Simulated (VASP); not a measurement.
Input:

```
AlN
1.0
    0.00000     2.17832     2.17832
    2.17832     0.00000     2.17832
    2.17832     2.17832     0.00000
Al N
1 1
Direct
  0.00000   0.00000   0.00000
  0.25000   0.25000   0.25000
```

These are PBE GGA, VASP's PBE PAW potentials (set 64) (plane waves; VASP) values and carry that method's errors. Numerical set-up: 520 eV cut-off, 10×10×10 Γ-centred mesh, Gaussian smearing of 0.050 eV, potentials Al N.

Q: The job: AlN (zinc blende), 2 atoms, PBE, static run, 520 eV, 10×10×10 Γ-centred mesh. Roughly how much core time does it take on a busy server core?

A: About 5 core-seconds (one run on a shared machine, a rough figure). It had 47 irreducible k-points, 8 bands, up to 568 plane waves and 13 electronic steps.

The compound is AlN in the zinc blende structure, a metastable form; wurtzite is the usual one. This cell is one point of a volume scan, at 0.97 of the reference volume.
